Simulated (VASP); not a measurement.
A run of VASP 6.6.1 is set up as follows.

The input INCAR:

```
PREC = Accurate
ENCUT = 520
EDIFF = 1E-7
ISMEAR = -5
SIGMA = 0.1
LREAL = F
LASPH = T
NELM = 150
ALGO = Normal
ISIF = 2
LWAVE = F
LCHARG = F
LMAXMIX = 4
LDAU = T
LDAUTYPE = 2
LDAUL = 2 -1 -1
LDAUU = 6 0 0
LDAUJ = 0 0 0
LDAUPRINT = 1
METAGGA = R2SCAN
LMIXTAU = T
NBANDS = 50
```

Contents of KPOINTS:

```
Automatic mesh
0
Gamma
  3 3 3
```

File POSCAR:

```
Sc2TlSb
1.0
    4.7376528500      3.7748911700      0.1076550400
    4.7323352600     -3.7681950600     -0.0175187600
   -0.0542195200     -0.0948242600     -5.7804089000
Sc Tl Sb
4 2 2
Direct
    0.6820840000      0.0019040000      0.8361820000
    0.2883590000      0.0076840000      0.2657320000
    0.9426420000      0.7068550000      0.2480470000
    0.9342080000      0.3257380000      0.7260830000
    0.4709700000      0.5208910000      0.0059070000
    0.4759010000      0.5242610000      0.4813420000
    0.2578820000      0.8067760000      0.7302480000
    0.7605820000      0.2578840000      0.2717340000
```

Potentials or basis: VASP PAW PBE potentials, release 64 (Sc_sv, Tl_d, Sb).

Command:

```bash
$ cat potpaw_PBE.64/Sc_sv/POTCAR potpaw_PBE.64/Tl_d/POTCAR potpaw_PBE.64/Sb/POTCAR > POTCAR
$ mpirun -np 1 vasp_std > vasp.out
```

(1) What does it give for the largest force?

(2) Predict the pressure.

(3) Predict the band gap on the k mesh.

Results:

(1) 9.510 eV/Å.

(2) 15.4 GPa.

(3) none (metal or under the smearing width).

Caveat: the k mesh is coarse (spacing up to 0.36 Å⁻¹), so the values aren't converged; the PAW data sets were made with another functional, which shifts forces and pressure a little; U without spin polarisation on a metal has little footing; the U is typed as a test and isn't derived for this compound; tetrahedron occupations give inexact forces and stress in metals.

Time and hardware: the r2SCAN+U single point behind this (8 atoms in its input) took 7.3 min on one MPI rank of Intel Xeon 6975P-C (Granite Rapids). The host was shared with other jobs.
